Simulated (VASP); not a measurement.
# TaNbO6 (Fm-3m) in VASP: further runs

TaNbO6 is run at these levels: PBEsol; tasks: single point, relaxation of cell and atoms.

Program: VASP 6.6.1. These are calculated values, not measurements. Logs are shortened: lines on timing, memory, paths and dates and some standing lists are left out, and cuts for length are marked.

### 1 The cell of the first run

Symmetry: Fm-3m, No. 225, cubic system. The conventional cell has a = 7.842 Å, b = 7.842 Å, c = 7.842 Å, α = 90.00°, β = 90.00°, γ = 90.00°. Ta (site symmetry m-3m) has 6 O at 1.96 Å within 2.6 Å. Nb (site symmetry m-3m) has 6 O at 1.96 Å within 2.6 Å. Within 2.6 Å of O (site symmetry 4mm) lie 1 Nb at 1.96 Å and 1 Ta at 1.96 Å.

### 2 Single point, PBEsol

INCAR

```
  PREC = Accurate
  ENCUT = 520
  EDIFF = 1E-7
  ISMEAR = 1
  SIGMA = 0.05
  LREAL = F
  LASPH = T
  NELM = 80
  ALGO = Normal
  ISIF = 2
  LWAVE = F
  LCHARG = T
  GGA = PS
  LELF = T
  LVHAR = T
  NBANDS = 40
```

KPOINTS

```
Automatic mesh
0
Gamma
  10 10 10
```

POSCAR

```
TaNbO6
1.0
    0.0000000000      3.9209413280      3.9209413280
    3.9209413280      0.0000000000      3.9209413280
    3.9209413280      3.9209413280      0.0000000000
Ta Nb O
1 1 6
Direct
    0.5000000000      0.5000000000      0.5000000000
    0.0000000000      0.0000000000      0.0000000000
    0.7501987805      0.2498012195      0.2498012195
    0.2498012195      0.2498012195      0.7501987805
    0.7501987805      0.7501987805      0.2498012195
    0.7501987805      0.2498012195      0.7501987805
    0.2498012195      0.7501987805      0.2498012195
    0.2498012195      0.7501987805      0.7501987805
```

Potentials or basis: VASP PAW PBE potentials, release 64 (Ta_pv, Nb_sv, O).

On the command line:

```sh
> cat potpaw_PBE.64/Ta_pv/POTCAR potpaw_PBE.64/Nb_sv/POTCAR potpaw_PBE.64/O/POTCAR > POTCAR
> mpirun -np 1 vasp_std > vasp.out
```

OUTCAR:

```text
PREC = Accurate
   ENCUT = 520
   EDIFF = 1E-7
   ISMEAR = 1
   LREAL = F
   LASPH = T
   NELM = 80
   ISIF = 2
   GGA = PS

 ion  position               nearest neighbor table
   1  0.500  0.500  0.500-   3 1.96   4 1.96   5 1.96   6 1.96   7 1.96   8 1.96
   2  0.000  0.000  0.000-   3 1.96   4 1.96   5 1.96   6 1.96   7 1.96   8 1.96
   3  0.750  0.250  0.250-   2 1.96   1 1.96
   4  0.250  0.250  0.750-   2 1.96   1 1.96
   5  0.750  0.750  0.250-   2 1.96   1 1.96
   6  0.750  0.250  0.750-   2 1.96   1 1.96
   7  0.250  0.750  0.250-   2 1.96   1 1.96
   8  0.250  0.750  0.750-   2 1.96   1 1.96

  LATTYP: Found a face centered cubic cell.
 ALAT       =     7.8418826560

  Lattice vectors:

 A1 = (   0.0000000000,   3.9209413280,   3.9209413280)
 A2 = (   3.9209413280,   0.0000000000,   3.9209413280)
 A3 = (   3.9209413280,   3.9209413280,   0.0000000000)

Analysis of symmetry for initial positions (statically):
=====================================================================
 Subroutine PRICEL returns:
 Original cell was already a primitive cell.

 Routine SETGRP: Setting up the symmetry group for a
 face centered cubic supercell.

 Subroutine GETGRP returns: Found 48 space group operations
 (whereof 48 operations were pure point group operations)
 out of a pool of 48 trial point group operations.

The static configuration has the point symmetry O_h .

Analysis of symmetry for dynamics (positions and initial velocities):
=====================================================================
 Subroutine PRICEL returns:
 Original cell was already a primitive cell.

 Routine SETGRP: Setting up the symmetry group for a
 face centered cubic supercell.

 Subroutine GETGRP returns: Found 48 space group operations
 (whereof 48 operations were pure point group operations)
 out of a pool of 48 trial point group operations.

The dynamic configuration has the point symmetry O_h .

 Subroutine INISYM returns: Found 48 space group operations
 (whereof 48 operations are pure point group operations),
 and found     1 'primitive' translations

----------------------------------------------------------------------------------------

                                     Primitive cell

  volume of cell :     120.5594

  direct lattice vectors                    reciprocal lattice vectors
     0.000000000  3.920941328  3.920941328    -0.127520398  0.127520398  0.127520398
     3.920941328  0.000000000  3.920941328     0.127520398 -0.127520398  0.127520398
     3.920941328  3.920941328  0.000000000     0.127520398  0.127520398 -0.127520398

  length of vectors
     5.545048403  5.545048403  5.545048403     0.220871809  0.220871809  0.220871809

  position of ions in fractional coordinates (direct lattice)
     0.500000000  0.500000000  0.500000000
     0.000000000  0.000000000  0.000000000
     0.750198780  0.249801220  0.249801220
     0.249801220  0.249801220  0.750198780
     0.750198780  0.750198780  0.249801220
     0.750198780  0.249801220  0.750198780
     0.249801220  0.750198780  0.249801220
     0.249801220  0.750198780  0.750198780

  ion indices of the primitive-cell ions
   primitive index   ion index
                 1           1
                 2           2
                 3           3
                 4           4
                 5           5
                 6           6
                 7           7
                 8           8

----------------------------------------------------------------------------------------

 KPOINTS: Automatic mesh

Automatic generation of k-mesh.
 Grid dimensions read from file:
 generate k-points for:   10   10   10

 Generating k-lattice:

  Cartesian coordinates                     Fractional coordinates (reciprocal lattice)
    -0.012752040  0.012752040  0.012752040     0.100000000  0.000000000  0.000000000
     0.012752040 -0.012752040  0.012752040     0.000000000  0.100000000  0.000000000
     0.012752040  0.012752040 -0.012752040     0.000000000  0.000000000  0.100000000

  Length of vectors
     0.022087181  0.022087181  0.022087181

  Shift w.r.t. Gamma in fractional coordinates (k-lattice)
     0.000000000  0.000000000  0.000000000

 Subroutine IBZKPT returns following result:
 ===========================================

 Found     47 irreducible k-points:

 Following reciprocal coordinates:
            Coordinates               Weight
  0.000000  0.000000  0.000000      1.000000
  0.100000  0.000000  0.000000      8.000000
  0.200000  0.000000  0.000000      8.000000
  0.300000  0.000000  0.000000      8.000000
  0.400000  0.000000  0.000000      8.000000
  0.500000  0.000000  0.000000      4.000000
[... 16 lines left out ...]
  0.300000  0.300000  0.000000      6.000000
  0.400000  0.300000  0.000000     24.000000
 [... further k-points ...]
   k-points           NKPTS =     47   k-points in BZ     NKDIM =     47   number of bands    NBANDS=     40
   number of dos      NEDOS =    301   number of ions     NIONS =      8
   total plane-waves  NPLWV =  74088
   dimension x,y,z NGX =    42 NGY =   42 NGZ =   42
   dimension x,y,z NGXF=    84 NGYF=   84 NGZF=   84
   ions per type =               1   1   6
   NGX,Y,Z   is equivalent  to a cutoff of  12.59, 12.59, 12.59 a.u.
   NGXF,Y,Z  is equivalent  to a cutoff of  25.18, 25.18, 25.18 a.u.
 SYSTEM =  unknown system
   PREC   = accura    normal or accurate (medium, high low for compatibility)
   ISTART =      0    job   : 0-new  1-cont  2-samecut
   ICHARG =      2    charge: 1-file 2-atom 10-const
   ISPIN  =      1    spin polarized calculation?
   LNONCOLLINEAR =      F non collinear calculations
   LSORBIT =      F    spin-orbit coupling
   LASPH  =      T    aspherical Exc in radial PAW
   ENCUT  =  520.0 eV  38.22 Ry    6.18 a.u.  10.31 10.31 10.31*2*pi/ulx,y,z
   NELM   =     80;   NELMIN=  2; NELMDL= -5     # of ELM steps
   EDIFF  = 0.1E-06   stopping-criterion for ELM
   LREAL  =      F    real-space projection
   EDIFFG = 0.1E-05   stopping-criterion for IOM
   NSW    =      0    number of steps for IOM
   IBRION =     -1    ionic relax: 0-MD 1-quasi-New 2-CG
   NFREE  =      0    steps in history (QN), initial steepest desc. (CG)
   ISIF   =      2    stress and relaxation
   ISYM   =      2    0-nonsym 1-usesym 2-fastsym
   POTIM  = 0.5000    time-step for ionic-motion
   TEBEG  =    0.0;   TEEND  =   0.0 temperature during run
   PSTRESS=    0.0 pullay stress
   NELECT =      60.0000    total number of electrons
   NUPDOWN=      -1.0000    fix difference up-down
   EMIN   =  10.00;   EMAX   =-10.00  energy-range for DOS
   EFERMI =   0.00;   METHOD = LEGACY
   ISMEAR =     1;   SIGMA  =   0.05  broadening in eV -4-tet -1-fermi 0-gaus
   EFERMI_NEDOS =   21; number of points for ismear=-14 and -15
   IALGO  =     38    algorithm
   IMIX   =      4    mixing-type and parameters
     AMIX     =   0.40;   BMIX     =  1.00
     AMIX_MAG =   1.60;   BMIX_MAG =  1.00
  volume/ion in A,a.u.               =      15.07       101.70
  Fermi-wavevector in a.u.,A,eV,Ry     =   1.297353  2.451642 22.900312  1.683125
  Thomas-Fermi vector in A             =   2.428751
   LORBIT       =      0    0 simple, 1 ext, 2 COOP (PROOUT), +10 PAW based schemes
   GGA     = PS    functional components
   LHFCALC =     F    Hartree Fock is set to
   AEXX    =    0.0000 exact exchange contribution
   IVDW    =     0    specifies the selected vdW correction
   LEPSILON=     F    determine dielectric tensor
   LRPA    =     F    only Hartree local field effects (RPA)
 non-spin polarized calculation
 Methfessel and Paxton  Order N= 1 SIGMA  =   0.05
  energy-cutoff  :      520.00
  volume of cell :      120.56
 maximum number of plane-waves:      3287
 NGX is ok and might be reduce to    42
   NGX = 21   NGY = 21   NGZ = 21

 number of electron      60.0000011 magnetization

 Free energy of the ion-electron system (eV)
  ---------------------------------------------------
  ext. energy  EPLUGINS =         0.00000000
  ---------------------------------------------------
  free energy    TOTEN  =       -72.06104919 eV

  energy without entropy =      -72.06024083  energy(sigma->0) =      -72.06077973

 E-fermi :  -0.0542     XC(G=0):  -9.3901

 val. band max:       -0.0568362672   @ k =   0.3000   0.1000   0.0000
 cond. band min:      -0.0428675711   @ k =   0.3000   0.0000   0.0000
 fundamental gap:      0.0139686962
 Fermi energy:        -0.0541515005

 k-point     1 :       0.0000    0.0000    0.0000
  band No.  band energies     occupation
      1     -54.2311      2.00000
      2     -33.5919      2.00000
      3     -33.5919      2.00000
      4     -33.5919      2.00000
      5     -30.4665      2.00000
      6     -30.4665      2.00000
[... 32 lines left out ...]
     39       6.9404      0.00000
     40       6.9752      0.00000

 k-point     2 :       0.1000    0.0000    0.0000
  band No.  band energies     occupation
      1     -54.2311      2.00000
      2     -33.5918      2.00000
      3     -33.5918      2.00000
      4     -33.5918      2.00000
      5     -30.4669      2.00000
      6     -30.4667      2.00000
[... 32 lines left out ...]
     39       7.1158      0.00000
     40       7.1158      0.00000

 k-point     3 :       0.2000    0.0000    0.0000
  band No.  band energies     occupation
      1     -54.2311      2.00000
      2     -33.5918      2.00000
      3     -33.5916      2.00000
      4     -33.5916      2.00000
      5     -30.4679      2.00000
      6     -30.4674      2.00000
[... 853 lines left out ...]
  band No.  band energies     occupation
      1     -54.2311      2.00000
      2     -33.5921      2.00000
      3     -33.5921      2.00000
      4     -33.5916      2.00000
      5     -30.4693      2.00000
      6     -30.4666      2.00000
[... 32 lines left out ...]
     39       8.0499      0.00000
     40       9.0651      0.00000

 k-point    24 :       0.4000    0.3000    0.0000
  band No.  band energies     occupation
      1     -54.2311      2.00000
      2     -33.5922      2.00000
      3     -33.5921      2.00000
      4     -33.5919      2.00000
      5     -30.4687      2.00000
      6     -30.4669      2.00000
[... 32 lines left out ...]
     39       8.3786      0.00000
     40       9.0528      0.00000

 [... further k-points ...]

------------------------ aborting loop because EDIFF is reached ----------------------------------------

  FORCE on cell =-STRESS in cart. coord.  units (eV):
  Direction    XX          YY          ZZ          XY          YZ          ZX
  --------------------------------------------------------------------------------------
  -------------------------------------------------------------------------------------
  Total        0.0516122      0.0516122      0.0516122     -0.0000000     -0.0000000      0.0000000
  in kB        0.6859017      0.6859017      0.6859017     -0.0000000     -0.0000000      0.0000000
  external PRESSURE =       0.6859017 kB  Pullay stress =       0.0000000 kB

 VOLUME and BASIS-vectors are now :
 -----------------------------------------------------------------------------
  energy-cutoff  :      520.00
  volume of cell :      120.56
      direct lattice vectors                 reciprocal lattice vectors
     0.000000000  3.920941328  3.920941328    -0.127520398  0.127520398  0.127520398
     3.920941328  0.000000000  3.920941328     0.127520398 -0.127520398  0.127520398
     3.920941328  3.920941328  0.000000000     0.127520398  0.127520398 -0.127520398

 POSITION                                       TOTAL-FORCE (eV/Angst)
 -----------------------------------------------------------------------------------
      3.92094      3.92094      3.92094        -0.000000      0.000000      0.000000
      0.00000      0.00000      0.00000         0.000000      0.000000      0.000000
      1.95891      3.92094      3.92094        -0.086527      0.000000      0.000000
      3.92094      3.92094      1.95891         0.000000      0.000000     -0.086527
      3.92094      3.92094      5.88297         0.000000      0.000000      0.086527
      3.92094      5.88297      3.92094         0.000000      0.086527      0.000000
      3.92094      1.95891      3.92094         0.000000     -0.086527      0.000000
      5.88297      3.92094      3.92094         0.086527      0.000000      0.000000
 -----------------------------------------------------------------------------------
    total drift:                                0.000000      0.000000     -0.000000

  FREE ENERGIE OF THE ION-ELECTRON SYSTEM (eV)
  ---------------------------------------------------
  free  energy   TOTEN  =       -72.0610491850 eV

  energy  without entropy=      -72.0602408267  energy(sigma->0) =      -72.06077973
```

Wall time 2.5 min (1 thread of AMD EPYC 9R45 (Zen 5), shared host); peak memory 0.35 GiB.

What came out:

- Free energy: -72.0610 eV
- Pressure: 0.1 GPa
- Largest force: 0.087 eV/Å
- Band gap on the k mesh: zero (bands 30 and 31 overlap by 0.53 eV)

Forces on the atoms (eV/Å):
```
Ta   0.000  0.000  0.000
Nb   0.000  0.000  0.000
O   -0.087  0.000  0.000
O    0.000  0.000 -0.087
O    0.000  0.000  0.087
O    0.000  0.087  0.000
O    0.000 -0.087  0.000
O    0.087  0.000  0.000
```

Caveat: the PAW data sets were made with another functional, which shifts forces and pressure a little; spin-orbit coupling is left out, which moves the levels of the heavy elements.

### 3 Relaxation of cell and atoms, PBEsol

This run uses another cell than the first one, of 16.54 Å³/atom.

INCAR

```
PREC     = Accurate       # precision mode
ENCUT    = 600            # plane-wave cutoff, eV
EDIFF    = 1E-7           # SCF threshold, eV
ISMEAR   = 1              # smearing method
SIGMA    = 0.05           # smearing width, eV
LREAL    = False          # projectors in reciprocal space
LASPH    = True           # aspherical terms in the spheres
NELM     = 120            # most SCF steps
ALGO     = Normal         # electronic algorithm
ISIF     = 3              # what is computed and relaxed
LWAVE    = False          # write WAVECAR
LCHARG   = False          # write CHGCAR
GGA      = PS             # functional
IBRION   = 2              # ionic algorithm
NSW      = 80             # ionic steps
EDIFFG   = -0.02          # ionic threshold
GGA_COMPAT= False        
NELMIN   = 4
```

KPOINTS

```
regular mesh
0
Gamma
  10 10 10
```

POSCAR

```
TaNbO6
1.0
    0.0000000000      4.0444300000      4.0444300000
    4.0444300000      0.0000000000      4.0444300000
    4.0444300000      4.0444300000      0.0000000000
Ta Nb O
1 1 6
Direct
    0.5000000000      0.5000000000      0.5000000000
    0.0000000000      0.0000000000      0.0000000000
    0.7490300000      0.2509700000      0.2509700000
    0.2509700000      0.2509700000      0.7490300000
    0.7490300000      0.7490300000      0.2509700000
    0.7490300000      0.2509700000      0.7490300000
    0.2509700000      0.7490300000      0.2509700000
    0.2509700000      0.7490300000      0.7490300000
```

Potentials or basis: VASP PAW PBE potentials, release 64 (Ta_pv, Nb_sv, O).

On the command line:

```sh
> cat potpaw_PBE.64/Ta_pv/POTCAR potpaw_PBE.64/Nb_sv/POTCAR potpaw_PBE.64/O/POTCAR > POTCAR
> mpirun -np 1 vasp_std > vasp.out
```

Wall time 61 min (1 thread of Intel Xeon Platinum 8259CL at 2.50GHz (Skylake/Cascade Lake), shared host); peak memory 0.52 GiB.

The run converged. Its results:

* Free energy: -72.0976 eV
* Relaxed volume: 15.06 Å³/atom
* Relaxed cell: a = 5.544 Å, b = 5.544 Å, c = 5.544 Å, α = 60.00°, β = 60.00°, γ = 60.00°
* Space group after relaxing (to 0.1 Å): Fm-3m (No. 225)
* Energy gained by relaxing: 75.4 meV/atom
* Ionic steps: 9
* Pressure after relaxing: 0.0 GPa
* Band gap on the k mesh: zero (bands 30 and 31 overlap by 0.53 eV)

Step by step:
```tsv
step	energy change (eV)	largest force (eV/Å)	pressure (GPa)	volume (Å³)
1	0.0000	0.3284	-14.65	132.31
2	0.8461	0.1580	34.75	105.42
3	-0.5982	0.2702	-0.50	120.82
4	-0.5990	0.2654	0.04	120.48
5	-0.5989	0.2621	0.41	120.25
6	-0.5959	0.3490	0.26	120.29
7	-0.6028	0.0012	0.33	120.27
8	-0.6028	0.0022	-0.35	120.68
9	-0.6030	0.0006	0.00	120.47
```

Final structure:
```xyz
8
Lattice="0.0000 3.9199 3.9199 3.9199 0.0000 3.9199 3.9199 3.9199 0.0000" Properties=species:S:1:pos:R:3 pbc="T T T"
Ta    3.9199    3.9199    3.9199
Nb    0.0000    0.0000    0.0000
O     1.9568    3.9199    3.9199
O     3.9199    3.9199    1.9568
O     3.9199    3.9199    5.8831
O     3.9199    5.8831    3.9199
O     3.9199    1.9568    3.9199
O     5.8831    3.9199    3.9199
```

Levels at points of the mesh, in eV from the Fermi level:
```csv
k point,band 28,band 29,band 30,band 31,band 32,band 33
"(0.00, 0.00, 0.00)",-0.43,0.36,0.36,0.36,2.65,2.65
"(0.50, 0.00, 0.00)",-0.41,-0.41,-0.19,-0.17,4.45,4.66
"(0.50, 0.50, 0.00)",-0.92,-0.49,-0.49,0.35,2.71,5.01
```

Caveat: the PAW data sets were made with another functional, which shifts forces and pressure a little; spin-orbit coupling is left out, which moves the levels of the heavy elements.
